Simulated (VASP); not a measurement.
# C₂H₂S: excitations by TDDFT

C₂H₂S, molecule in box, 5 atoms in the cell. PBE0, TDDFT by the Casida equation; PAW potentials C, S, H (PBE set).

Kernel: hybrid exchange, triplet.

## Input

INCAR.step1:
```
SYSTEM = H2C2S
EDIFF = 1E-5
ENCUT = 400
ISMEAR = 0
LASPH = .TRUE.
LCHARG = .FALSE.
LWAVE = .TRUE.
NBANDS = 48
PREC = Accurate
SIGMA = 0.02
```

INCAR.step2:
```
SYSTEM = H2C2S
AEXX = 0.25
ALGO = Normal
CSHIFT = 0.1
EDIFF = 1E-7
ENCUT = 400
GGA = PE
HFRCUT = -1
ISMEAR = 0
ISTART = 1
LASPH = .TRUE.
LCHARG = .FALSE.
LHFCALC = .TRUE.
LOPTICS = .TRUE.
LWAVE = .TRUE.
NBANDS = 48
NEDOS = 2000
PREC = Accurate
PRECFOCK = Fast
SIGMA = 0.02
```

INCAR.step3:
```
SYSTEM = H2C2S
AEXX = 0.25
ALGO = TDHF
ANTIRES = 0
CSHIFT = 0.15
EDIFF = 1E-7
ENCUT = 400
ENCUTGW = 150
GGA = PE
HFRCUT = -1
IBSE = 2
ISMEAR = 0
ISTART = 1
LADDER = .TRUE.
LASPH = .TRUE.
LCHARG = .FALSE.
LFXC = .TRUE.
LHARTREE = .TRUE.
LHFCALC = .TRUE.
LTRIPLET = .TRUE.
LWAVE = .FALSE.
NBANDS = 48
NBANDSO = 8
NBANDSV = 36
NBSEEIG = 6
NOMEGA = 1000
OMEGAMAX = 25
PREC = Accurate
PRECFOCK = Fast
SIGMA = 0.02
```

KPOINTS:
```
k-points
0
Gamma
  1 1 1
```

POSCAR:
```
H2C2S
1.0
   13.1000000000      0.0000000000      0.0000000000
    0.0000000000     13.1000000000      0.0000000000
    0.0000000000      0.0000000000     13.1000000000
C S H
2 1 2
Direct
    0.4078793866      0.4750167933      0.5007770992
    0.4992916064      0.4840473315      0.5026244275
    0.6273984675      0.4860396918      0.5069984733
    0.3269633621      0.4680396948      0.4989679389
    0.6384671774      0.5868564887      0.4906320611
```

Commands (each step's output is kept before the next begins):
```
cat potpaw_PBE.64/C/POTCAR potpaw_PBE.64/S/POTCAR potpaw_PBE.64/H/POTCAR > POTCAR
cp INCAR.step1 INCAR
mpirun -np 4 vasp_gam > vasp.out
cp INCAR.step2 INCAR
mpirun -np 4 vasp_gam > vasp.out
cp INCAR.step3 INCAR
mpirun -np 4 vasp_gam > vasp.out
```

## Result

- First excitation (eV): 4.69
- Binding of the first excitation (eV): 1.746

Lowest excitations:

| Energy (eV) |
|---|
| 4.691 |
| 5.577 |
| 5.725 |
| 5.850 |
| 5.926 |
| 6.453 |
| 6.820 |
| 6.905 |

Make-up of the lowest excitation on this mesh:

| k point | From band | To band | Share |
|---|---|---|---|
| 0.000 0.000 0.000 | 8 | 9 | 0.74 |
| 0.000 0.000 0.000 | 8 | 10 | 0.22 |
| 0.000 0.000 0.000 | 8 | 15 | 0.01 |
| 0.000 0.000 0.000 | 8 | 13 | 0.01 |
| 0.000 0.000 0.000 | 8 | 16 | 0.01 |
| 0.000 0.000 0.000 | 8 | 11 | 0.00 |

The lowest pair of one-particle levels lies at 6.436 eV and the first excitation at 4.691 eV, 1.746 eV lower.

Half of the first excitation's weight sits on 1 of 274 pairs.

Limits: The strengths that the program prints for triplets aren't physical; they are zero without spin-orbit coupling.

VASP 6.6.1 took 284 s on 4 cores (Intel Xeon Platinum 8259CL @ 2.50GHz (Skylake/Cascade Lake)), a shared host.
